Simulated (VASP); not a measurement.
# Co: nudged elastic band

Co, slab, 13 atoms in the cell. PBE, nudged elastic band; PAW potentials Co (PBE set).

Path: Co hops from a fcc site to the next hcp site of Co(0001); Moving images: 3.

## Input

INCAR.step1:
```
PREC     = Normal         # precision mode
ENCUT    = 300            # plane-wave cutoff, eV
EDIFF    = 1E-6           # SCF threshold, eV
ISMEAR   = 1              # smearing method
SIGMA    = 0.1            # smearing width, eV
LREAL    = False          # projectors in reciprocal space
LASPH    = True           # aspherical terms in the spheres
NELM     = 100            # most SCF steps
ALGO     = Normal         # electronic algorithm
LWAVE    = False          # write WAVECAR
LCHARG   = False          # write CHGCAR
ISPIN    = 2              # spin polarisation
MAGMOM   = 2 2 2 2 2 2 2 2 2 2 2 2 2 # initial moments
LMAXMIX  = 4              # l up to which the mixer works
IBRION   = 2              # ionic algorithm
NSW      = 100            # ionic steps
ISIF     = 2              # what is computed and relaxed
EDIFFG   = -0.02          # ionic threshold
POTIM    = 0.5            # step
KPAR     = 6             
```

INCAR.step3, as INCAR.step1 but for:
```
- IBRION = 2
- ISIF = 2
- EDIFFG = -0.02
- POTIM = 0.5
- KPAR = 6
+ IBRION = 1
+ POTIM = 0.3
+ EDIFFG = -0.05
+ SPRING = -5
+ IMAGES = 3
+ KPAR = 2
```

KPOINTS:
```
k-points
0
Gamma
  4 4 1
```

00/POSCAR:
```
Co
1.0
    4.9439998064      0.0000000000      0.0000000000
    2.4719999032      4.2816294286      0.0000000000
    0.0000000000      0.0000000000     19.1911440800
Co
13
Selective dynamics
Direct
    0.0000000000      0.0000000000      0.3126442058  F F F
    0.5000000000      0.0000000000      0.3126442058  F F F
    0.0000000000      0.5000000000      0.3126442058  F F F
    0.5000000000      0.5000000000      0.3126442058  F F F
    0.8305638114      0.3347180943      0.4163031596  T T T
    0.3347180943      0.3347180943      0.4163031596  T T T
    0.8333333333      0.8333333333      0.4128540855  T T T
    0.3347180943      0.8305638114      0.4163031596  T T T
    0.9946777486      0.9946777486      0.5206836108  T T T
    0.5106445028      0.9946777486      0.5206836108  T T T
    0.9946777486      0.5106445028      0.5206836108  T T T
    0.5000000000      0.5000000000      0.5276438950  T T T
    0.1666666667      0.1666666667      0.6091276462  T T T
```

01/POSCAR:
```
Co
1.0
    4.9439998064      0.0000000000      0.0000000000
    2.4719999032      4.2816294286      0.0000000000
    0.0000000000      0.0000000000     19.1911440800
Co
13
Selective dynamics
Direct
    0.0000000000      0.0000000000      0.3126442058  F F F
    0.5000000000      0.0000000000      0.3126442058  F F F
    0.0000000000      0.5000000000      0.3126442058  F F F
    0.5000000000      0.5000000000      0.3126442058  F F F
    0.8312415602      0.3343793182      0.4162472857  T T T
    0.3350481040      0.3332052340      0.4160177010  T T T
    0.8319951639      0.8340000581      0.4134347835  T T T
    0.3350481022      0.8317466682      0.4160176901  T T T
    0.9970528632      0.9928226481      0.5204331784  T T T
    0.5081586338      0.9959247914      0.5222848415  T T T
    0.9970529234      0.5101244421      0.5204331838  T T T
    0.4973382403      0.5013269833      0.5258937645  T T T
    0.0832980324      0.2083530130      0.6095933369  T T T
```

02/POSCAR:
```
Co
1.0
    4.9439998064      0.0000000000      0.0000000000
    2.4719999032      4.2816294286      0.0000000000
    0.0000000000      0.0000000000     19.1911440800
Co
13
Selective dynamics
Direct
    0.0000000000      0.0000000000      0.3126442058  F F F
    0.5000000000      0.0000000000      0.3126442058  F F F
    0.0000000000      0.5000000000      0.3126442058  F F F
    0.5000000000      0.5000000000      0.3126442058  F F F
    0.8319249311      0.3340377335      0.4162018641  T T T
    0.3353685650      0.3312328164      0.4157454356  T T T
    0.8306875405      0.8346529104      0.4140185921  T T T
    0.3353685705      0.8333986267      0.4157454212  T T T
    0.9999060406      0.9911120805      0.5203193517  T T T
    0.5054894784      0.9972606732      0.5239264980  T T T
    0.9999061079      0.5089818189      0.5203193604  T T T
    0.4947013468      0.5026440928      0.5241531001  T T T
   -0.0000371692      0.2500215272      0.6096903269  T T T
```

03/POSCAR:
```
Co
1.0
    4.9439998064      0.0000000000      0.0000000000
    2.4719999032      4.2816294286      0.0000000000
    0.0000000000      0.0000000000     19.1911440800
Co
13
Selective dynamics
Direct
    0.0000000000      0.0000000000      0.3126442058  F F F
    0.5000000000      0.0000000000      0.3126442058  F F F
    0.0000000000      0.5000000000      0.3126442058  F F F
    0.5000000000      0.5000000000      0.3126442058  F F F
    0.8326284832      0.3336859352      0.4161712208  T T T
    0.3356706836      0.3296584917      0.4154827529  T T T
    0.8293886486      0.8353029668      0.4146146249  T T T
    0.3356706901      0.8346708321      0.4154827423  T T T
    1.0027654639      0.9900890702      0.5204496411  T T T
    0.5027597413      0.9986241368      0.5255729329  T T T
    1.0027655038      0.5071454298      0.5204496464  T T T
    0.4921189427      0.5039366130      0.5224194624  T T T
   -0.0833655368      0.2916851884      0.6092317840  T T T
```

04/POSCAR:
```
Co
1.0
    4.9439998064      0.0000000000      0.0000000000
    2.4719999032      4.2816294286      0.0000000000
    0.0000000000      0.0000000000     19.1911440800
Co
13
Selective dynamics
Direct
    0.0000000000      0.0000000000      0.3126442058  F F F
    0.5000000000      0.0000000000      0.3126442058  F F F
    0.0000000000      0.5000000000      0.3126442058  F F F
    0.5000000000      0.5000000000      0.3126442058  F F F
    0.8333333333      0.3333333333      0.4161558584  T T T
    0.3359588182      0.3280823635      0.4152246621  T T T
    0.8280823635      0.8359588182      0.4152246621  T T T
    0.3359588182      0.8359588182      0.4152246621  T T T
    1.0051415590      0.9897168821      0.5207232202  T T T
    0.5000000000      1.0000000000      0.5272285749  T T T
    1.0051415590      0.5051415590      0.5207232202  T T T
    0.4897168821      0.5051415590      0.5207232202  T T T
   -0.1666666667      0.3333333333      0.6083910421  T T T
```

POSCAR.step1:
```
Co
1.0
    4.9439998064      0.0000000000      0.0000000000
    2.4719999032      4.2816294286      0.0000000000
    0.0000000000      0.0000000000     19.1911440800
Co
13
Selective dynamics
Direct
    0.0000000000      0.0000000000      0.3126442058  F F F
    0.5000000000      0.0000000000      0.3126442058  F F F
    0.0000000000      0.5000000000      0.3126442058  F F F
    0.5000000000      0.5000000000      0.3126442058  F F F
   -0.1666666667      0.3333333333      0.4174098223  T T T
    0.3333333333      0.3333333333      0.4174098223  T T T
   -0.1666666667      0.8333333333      0.4174098223  T T T
    0.3333333333      0.8333333333      0.4174098223  T T T
    0.0000000000      0.0000000000      0.5221754387  T T T
    0.5000000000      0.0000000000      0.5221754387  T T T
    0.0000000000      0.5000000000      0.5221754387  T T T
    0.5000000000      0.5000000000      0.5221754387  T T T
    0.1666666667      0.1666666667      0.6271946850  T T T
```

POSCAR.step2:
```
Co
1.0
    4.9439998064      0.0000000000      0.0000000000
    2.4719999032      4.2816294286      0.0000000000
    0.0000000000      0.0000000000     19.1911440800
Co
13
Selective dynamics
Direct
    0.0000000000      0.0000000000      0.3126442058  F F F
    0.5000000000      0.0000000000      0.3126442058  F F F
    0.0000000000      0.5000000000      0.3126442058  F F F
    0.5000000000      0.5000000000      0.3126442058  F F F
   -0.1666666667      0.3333333333      0.4174098223  T T T
    0.3333333333      0.3333333333      0.4174098223  T T T
   -0.1666666667      0.8333333333      0.4174098223  T T T
    0.3333333333      0.8333333333      0.4174098223  T T T
    0.0000000000      0.0000000000      0.5221754387  T T T
    0.5000000000      0.0000000000      0.5221754387  T T T
    0.0000000000      0.5000000000      0.5221754387  T T T
    0.5000000000      0.5000000000      0.5221754387  T T T
   -0.1666666667      0.3333333333      0.6271946850  T T T
```

Commands (each step's output is kept before the next begins):
```
cat potpaw_PBE.64/Co/POTCAR > POTCAR
cp INCAR.step1 INCAR
cp POSCAR.step1 POSCAR
mpirun -np 6 vasp_std > vasp.out
cp POSCAR.step2 POSCAR
mpirun -np 6 vasp_std > vasp.out
# 00 and 04 hold the relaxed ends; the images between are interpolated (pair-distance (IDPP))
cp INCAR.step3 INCAR
mpirun -np 6 vasp_std > vasp.out
```

## Result

- Barrier (eV): 0.007
- Barrier of the reverse step (eV): 0.106
- Energy of the second end over the first (eV): -0.099
- Top of the path (share of its length): 0.37
- Length of the path (Å): 1.50
- Steps of the band: 9
- Ionic steps, all stages: 41
- Electronic steps, all stages: 1282

Energy along the relaxed band:

| Image | Distance along the path (Å) | Energy above the first end (eV) | Slope along the path (eV/Å) | Largest force across the path (eV/Å) |
|---|---|---|---|---|
| 0 | 0.000 | 0.000 | relaxed end |  |
| 1 | 0.375 | 0.005 | 0.024 | 0.035 |
| 2 | 0.750 | 0.001 | -0.080 | 0.030 |
| 3 | 1.126 | -0.057 | -0.180 | 0.045 |
| 4 | 1.503 | -0.099 | relaxed end |  |

Limits: the slab is thin and the surface cell small, so the value carries both errors.

VASP 6.6.1 took 3650 s on 6 cores (Intel Xeon Platinum 8488C (Sapphire Rapids)), a shared host.
